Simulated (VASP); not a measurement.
# Ba₂N (space group R-3m): computed properties

Level of theory: PBE GGA with D3 dispersion (Becke-Johnson damping), VASP's PBE PAW potentials (set 64) (plane waves; VASP 6.6.1).

| Item | Value |
|---|---|
| space group | R-3m (166) |
| cell | a = 4.013 Å, b = 4.013 Å, c = 22.373 Å, α = 90.00°, β = 90.00°, γ = 120.00° |
| volume per atom | 34.68 Å³/atom |
| density | 4.61 g/cm³ |

```cif
data_Ba6N3
_chemical_formula_sum 'Ba6 N3'
_space_group_name_H-M_alt 'R-3m :H'
_space_group_IT_number 166
_space_group_name_Hall '-R 3 2"'
_cell_length_a 4.01344
_cell_length_b 4.01344
_cell_length_c 22.37347
_cell_angle_alpha 90.000
_cell_angle_beta 90.000
_cell_angle_gamma 120.000
loop_
_atom_site_label
_atom_site_type_symbol
_atom_site_symmetry_multiplicity
_atom_site_Wyckoff_symbol
_atom_site_fract_x
_atom_site_fract_y
_atom_site_fract_z
_atom_site_occupancy
Ba1 Ba 6 c 0.00000 0.00000 0.26598 1
N1 N 3 a 0.00000 0.00000 0.00000 1
```
(The calculation used a cell of 3 atoms; values per cell refer to that cell.)

The structure comes from a measured Ba2N entry (R-3m) of the Crystallography Open Database, whose conditions weren't checked. It was relaxed first. Symmetry was kept, so distortions that lower it aren't found. The electron count is odd and the run is not spin-polarised, which forces a metal.
